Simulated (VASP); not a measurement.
These are HSE06 screened hybrid, VASP's PBE PAW potentials (set 64) (plane waves; VASP) values and carry that method's errors.

The input files of a VASP run:

File KPOINTS:
```
K-points
0
Gamma
  1 1 1
```

**POSCAR**
```
B31N31
1
    7.2488848259     0.0000000000     0.0000000000
    0.0000000000     7.2488848259     0.0000000000
    0.0000000000     0.0000000000     7.2488848259
B N
31 31
Direct
  0.5013386831   0.0011362184   0.0006477193
  0.7502502110   0.2500662670   0.9991250494
  0.7508101760   0.9985889220   0.2488585093
  0.0007891803   0.0002203877   0.9988586055
  0.2529487217   0.2500955606   0.0031335409
  0.5006782317   0.4987107506   0.0023469909
  0.7499415086   0.7497776623   0.9995915961
  0.2498982763   0.0009490464   0.2504788216
  0.5212592635   0.2439463607   0.2681785492
  0.7574201434   0.5024415266   0.2420392519
  0.4982521734   0.9989402757   0.5014476847
  0.7316144828   0.2437214423   0.4786557856
  0.7491731853   0.0009404104   0.7497362123
  0.0017775207   0.4991845146   0.9978876829
  0.2503275730   0.7496486533   0.9999043146
  0.0005267802   0.2500847013   0.2493724566
  0.2544128891   0.4988076538   0.2536926091
  0.5007721807   0.7480358941   0.2530732667
  0.9990777244   0.0010697622   0.4983533226
  0.2515568611   0.2514368516   0.4988874393
  0.7464951927   0.7479728881   0.4988127334
  0.2490713513   0.0001332674   0.7505674647
  0.5007600654   0.2514291223   0.7481094874
  0.7458579543   0.4987482275   0.7452065179
  0.9999704463   0.7497428307   0.2496823687
  0.9972647867   0.4986707638   0.4989342618
  0.2501370122   0.7483226106   0.5003087278
  0.9964685920   0.2500750219   0.7466845964
  0.2510826574   0.4992322347   0.7485974186
  0.4993048773   0.7483475723   0.7494325438
  0.9997220456   0.7496065052   0.7492969767
  0.6281028705   0.1238592921   0.1253286523
  0.8772209441   0.3746545527   0.1224582866
  0.8744255985   0.1238189795   0.3715732631
  0.1255507195   0.1253931108   0.1249328758
  0.3821566524   0.3749106494   0.1320895539
  0.6256676185   0.6246971126   0.1262935888
  0.8761249572   0.8742346568   0.1235078028
  0.3747718033   0.1241378837   0.3774932810
  0.8732387514   0.6245707104   0.3739014352
  0.6221792146   0.1240307519   0.6249409881
  0.8674840919   0.3748473004   0.6174155666
  0.8746933836   0.1253558054   0.8740910923
  0.1248989565   0.6253834205   0.1241216733
  0.3746610206   0.8764401141   0.1242016515
  0.1249648927   0.3748347396   0.3748599537
  0.3644637892   0.6367048288   0.3666406726
  0.6245772224   0.8745880973   0.3750714653
  0.1225649213   0.1244451142   0.6255707311
  0.3641724819   0.3645785818   0.6355074186
  0.6329148538   0.6366359942   0.6351682873
  0.8753922743   0.8763939868   0.6249867703
  0.3740917703   0.1244161215   0.8770729799
  0.6247725715   0.3748660282   0.8747281511
  0.8755070511   0.6253532246   0.8747086629
  0.1232747044   0.8757196999   0.3744376582
  0.1235764111   0.6240559405   0.6246454113
  0.3734540612   0.8742055318   0.6262004136
  0.1242298456   0.3744924423   0.8753757507
  0.3749552315   0.6240943588   0.8760016830
  0.6252067883   0.8757247483   0.8763564077
  0.1248747994   0.8747103152   0.8747673657
```

### INCAR
```
! general
SYSTEM   = B31N31
PREC     = Normal
ENCUT    = 400   ! plane-wave cut-off (eV)
LREAL    = Auto
LASPH    = T
ISYM     = 0
NELECT   = 249.0

! electronic loop
EDIFF    = 1E-5   ! SCF stop (eV)
NELM     = 50   ! most electronic steps
NELMIN   = 4
ALGO     = Normal

! smearing
ISMEAR   = 0
SIGMA    = 0.05   ! width (eV)

! functional
GGA      = PE
LHFCALC  = T
AEXX     = 0.25
HFSCREEN = 0.2   ! 1/Angstrom
PRECFOCK = Fast

! spin
ISPIN    = 2
MAGMOM   = 62*0.0484
NUPDOWN  = 3

! ions
ISIF     = 0

! output
LWAVE    = F
LCHARG   = F
LORBIT   = 10
```

POTCAR, in this order: B N (PBE.64 set). Program: vasp_gam. Read from the step before: WAVECAR.

What VASP printed:

OSZICAR:
```
       N       E                     dE             d eps       ncg     rms          rms(c)
DAV:   1    -0.610637176474E+03   -0.61064E+03   -0.77916E+00   632   0.833E+00    0.271E+00
DAV:   2    -0.610702637997E+03   -0.65462E-01   -0.23855E-01   708   0.124E+00    0.173E+00
DAV:   3    -0.610689341842E+03    0.13296E-01   -0.52239E-02   720   0.648E-01    0.986E-01
DAV:   4    -0.610684992288E+03    0.43496E-02   -0.12853E-02   728   0.318E-01    0.588E-01
DAV:   5    -0.610683314100E+03    0.16782E-02   -0.23863E-03   720   0.140E-01    0.338E-01
DAV:   6    -0.610682796241E+03    0.51786E-03   -0.66906E-04   692   0.692E-02    0.184E-01
DAV:   7    -0.610682653135E+03    0.14311E-03   -0.16567E-04   722   0.338E-02    0.102E-01
DAV:   8    -0.610682610497E+03    0.42638E-04   -0.63903E-05   660   0.230E-02    0.559E-02
DAV:   9    -0.610682599280E+03    0.11217E-04   -0.24086E-05   490   0.139E-02    0.304E-02
DAV:  10    -0.610682596297E+03    0.29834E-05   -0.66682E-06   450   0.687E-03
   1 F= -.61068260E+03 E0= -.61068260E+03  d E =-.283997E-16  mag=     3.0000
```

### OUTCAR
```
------------------------ aborting loop because EDIFF is reached ----------------------------------------
  volume of cell :      380.90
      direct lattice vectors                 reciprocal lattice vectors
     7.248884826  0.000000000  0.000000000     0.137952254  0.000000000  0.000000000
     0.000000000  7.248884826  0.000000000     0.000000000  0.137952254  0.000000000
     0.000000000  0.000000000  7.248884826     0.000000000  0.000000000  0.137952254
  FREE ENERGIE OF THE ION-ELECTRON SYSTEM (eV)
  ---------------------------------------------------
  free  energy   TOTEN  =      -610.6825962970 eV

  energy  without entropy=     -610.6825962970  energy(sigma->0) =     -610.68259630

  exchange ACFDT corr.  =         0.00000000  see jH, gK, PRB 81, 115126

 total charge

# of ion       s       p       d       tot
------------------------------------------
    1        0.681   1.352   0.000   2.032
    2        0.676   1.345   0.000   2.021
    3        0.680   1.357   0.000   2.037
    4        0.675   1.344   0.000   2.019
    5        0.670   1.319   0.000   1.988
    6        0.675   1.345   0.000   2.021
    7        0.678   1.346   0.000   2.023
    8        0.676   1.346   0.000   2.021
    9        0.641   1.171   0.000   1.813
   10        0.674   1.309   0.000   1.983
   11        0.679   1.354   0.000   2.033
   12        0.642   1.173   0.000   1.815
   13        0.676   1.346   0.000   2.022
   14        0.683   1.360   0.000   2.043
   15        0.677   1.349   0.000   2.025
   16        0.676   1.346   0.000   2.022
   17        0.679   1.352   0.000   2.031
   18        0.680   1.358   0.000   2.039
   19        0.681   1.352   0.000   2.032
   20        0.680   1.360   0.000   2.040
   21        0.680   1.358   0.000   2.038
   22        0.676   1.346   0.000   2.022
   23        0.680   1.360   0.000   2.040
   24        0.679   1.352   0.000   2.031
   25        0.678   1.345   0.000   2.023
   26        0.675   1.345   0.000   2.021
   27        0.682   1.368   0.000   2.049
   28        0.670   1.319   0.000   1.989
   29        0.680   1.363   0.000   2.043
   30        0.682   1.368   0.000   2.049
   31        0.677   1.348   0.000   2.025
   32        1.232   2.721   0.000   3.953
   33        1.233   2.723   0.000   3.956
   34        1.232   2.721   0.000   3.953
   35        1.230   2.722   0.000   3.952
   36        1.228   2.661   0.000   3.890
   37        1.228   2.715   0.000   3.942
   38        1.231   2.723   0.000   3.954
   39        1.233   2.712   0.000   3.945
   40        1.227   2.714   0.000   3.942
   41        1.233   2.712   0.000   3.946
   42        1.228   2.662   0.000   3.890
   43        1.230   2.722   0.000   3.952
   44        1.231   2.699   0.000   3.930
   45        1.232   2.699   0.000   3.931
   46        1.228   2.721   0.000   3.949
   47        1.254   2.611   0.000   3.865
   48        1.228   2.724   0.000   3.952
   49        1.233   2.703   0.000   3.936
   50        1.256   2.599   0.000   3.855
   51        1.254   2.611   0.000   3.866
   52        1.232   2.699   0.000   3.931
   53        1.233   2.703   0.000   3.936
   54        1.228   2.721   0.000   3.949
   55        1.231   2.699   0.000   3.930
   56        1.234   2.707   0.000   3.941
   57        1.228   2.715   0.000   3.943
   58        1.229   2.722   0.000   3.951
   59        1.234   2.695   0.000   3.929
   60        1.228   2.716   0.000   3.943
   61        1.234   2.707   0.000   3.941
   62        1.230   2.722   0.000   3.952
--------------------------------------------------
tot         59.160 125.138   0.000 184.299

 magnetization (x)

# of ion       s       p       d       tot
------------------------------------------
    1       -0.001   0.011   0.000   0.010
    2        0.000   0.001   0.000   0.001
    3        0.000  -0.001   0.000  -0.001
    4       -0.000   0.002   0.000   0.002
    5       -0.001  -0.000   0.000  -0.001
    6        0.000   0.002   0.000   0.002
    7        0.001   0.002   0.000   0.003
    8       -0.000   0.005   0.000   0.005
    9        0.008   0.037   0.000   0.044
   10        0.051   0.221   0.000   0.272
   11        0.000  -0.001   0.000  -0.001
   12        0.008   0.037   0.000   0.046
   13       -0.000   0.005   0.000   0.005
   14        0.001   0.018   0.000   0.019
   15       -0.001  -0.002   0.000  -0.003
   16        0.000   0.001   0.000   0.001
   17       -0.004  -0.007   0.000  -0.011
   18       -0.003  -0.005   0.000  -0.007
   19       -0.001   0.011   0.000   0.010
   20       -0.004  -0.006   0.000  -0.010
   21       -0.003  -0.005   0.000  -0.007
   22       -0.001  -0.000   0.000  -0.001
   23       -0.004  -0.006   0.000  -0.010
...
```
(Selected blocks of OUTCAR.)

### OUTCAR
```
 val. band max:       10.4578545397   @ k =   0.0000   0.0000   0.0000

 cond. band min:       8.4511726349   @ k =   0.0000   0.0000   0.0000


 Fermi energy:        10.7933336102

 spin component 1

 k-point     1 :       0.0000    0.0000    0.0000
  band No.  band energies     occupation
      1     -15.9521      1.00000
      2     -13.9988      1.00000
      3     -13.9843      1.00000
      4     -13.9419      1.00000
      5     -13.8595      1.00000
      6     -13.8459      1.00000
      7     -13.5083      1.00000
      8     -12.3011      1.00000
      9     -12.2686      1.00000
     10     -12.1685      1.00000
     11     -12.1489      1.00000
     12     -12.1448      1.00000
     13     -12.1152      1.00000
     14     -12.0861      1.00000
     15     -12.0558      1.00000
     16     -12.0476      1.00000
     17     -11.9070      1.00000
     18     -11.8378      1.00000
     19     -11.7301      1.00000
     20     -11.5095      1.00000
     21     -11.4838      1.00000
     22     -11.3334      1.00000
     23     -10.5500      1.00000
     24     -10.0744      1.00000
     25     -10.0295      1.00000
     26     -10.0125      1.00000
     27      -9.7888      1.00000
     28      -9.7868      1.00000
     29      -9.7535      1.00000
     30      -9.6907      1.00000
     31      -9.6149      1.00000
     32      -5.5148      1.00000
     33      -5.4427      1.00000
     34      -5.3777      1.00000
     35      -5.2987      1.00000
     36      -3.6686      1.00000
     37      -3.6487      1.00000
     38      -3.6117      1.00000
     39      -3.1075      1.00000
     40      -2.4897      1.00000
     41      -2.4603      1.00000
     42      -2.4251      1.00000
     43      -2.3508      1.00000
     44      -2.3379      1.00000
     45      -2.3145      1.00000
     46      -2.2709      1.00000
     47      -2.2626      1.00000
     48      -2.2236      1.00000
     49      -2.2214      1.00000
...
```

The total moment is held at 3 μB by NUPDOWN. The lowest empty spin-down level (8.45 eV) lies below the highest filled spin-up level (10.46 eV), so this is probably not the ground state, and a state of lower spin should be tried. The cell is charged, with a uniform compensating background. The supercell is sampled at Γ alone, which is coarse: total energies, pressure and levels can be off, energies of defects by several tenths of an eV.

The cell is a supercell with a defect, built from BN (zinc blende): vac_B-vac_N, charge -1. The cell's shape comes from a PBE relaxation.
